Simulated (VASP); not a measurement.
A run of VASP 6.6.1:

The input INCAR:

```
SYSTEM = Cu5C2
AGGAC    = 0.0          
ALGO     = Normal         ! electronic algorithm
EDIFF    = 1E-7           ! SCF threshold, eV
ENCUT    = 520            ! plane-wave cutoff, eV
GGA      = MK             ! functional
ISIF     = 2              ! what is computed and relaxed
ISMEAR   = -1             ! smearing method
LASPH    = .True.         ! aspherical terms in the spheres
LCHARG   = .True.         ! write CHGCAR
LELF     = .True.         ! ELF
LREAL    = .False.        ! projectors in reciprocal space
LUSE_VDW = .True.       
LVACPOTAV= .True.       
LVHAR    = .True.       
LWAVE    = .False.        ! write WAVECAR
NBANDS   = 40             ! bands
NELM     = 80             ! most SCF steps
PARAM1   = 0.1234       
PARAM2   = 1.0          
PREC     = Accurate       ! precision mode
SIGMA    = 0.05           ! smearing width, eV
```

File KPOINTS:

```
k-points
0
Gamma
  12 12 1
  0 0 0
```

Contents of POSCAR:

```
Cu5C2
1.0
    2.5560000000      0.0000000000      0.0000000000
   -1.2780000000      2.2135609321      0.0000000000
    0.0000000000      0.0000000000     24.7480000000
Cu C
5 2
Direct
    0.0000000000      0.0000000000      0.2626474867
    0.3333333333      0.6666666667      0.3469775335
    0.6666666667      0.3333333333      0.4313075804
    0.0000000000      0.0000000000      0.5156376273
    0.3333333333      0.6666666667      0.5999676742
    0.3333333333      0.6666666667      0.7373525133
    0.6666666667      0.3333333333      0.7373525133
```

Potentials or basis: VASP PAW PBE potentials, release 64 (Cu, C).

The run is started by

```sh
$ cat potpaw_PBE.64/Cu/POTCAR potpaw_PBE.64/C/POTCAR > POTCAR
$ mpirun -np 1 vasp_std > vasp.out
```

Hardware: 1 thread of Intel(R) Xeon(R) Platinum 8259CL CPU @ 2.50GHz (Skylake/Cascade Lake), with other jobs on the host.

Task: Estimate the wall time of this run.

Result: It took 10 min on 1 thread of Intel(R) Xeon(R) Platinum 8259CL CPU @ 2.50GHz (Skylake/Cascade Lake), with other jobs on the host, peak memory 0.67 GiB. Counts: scf iterations 29, k points 19.
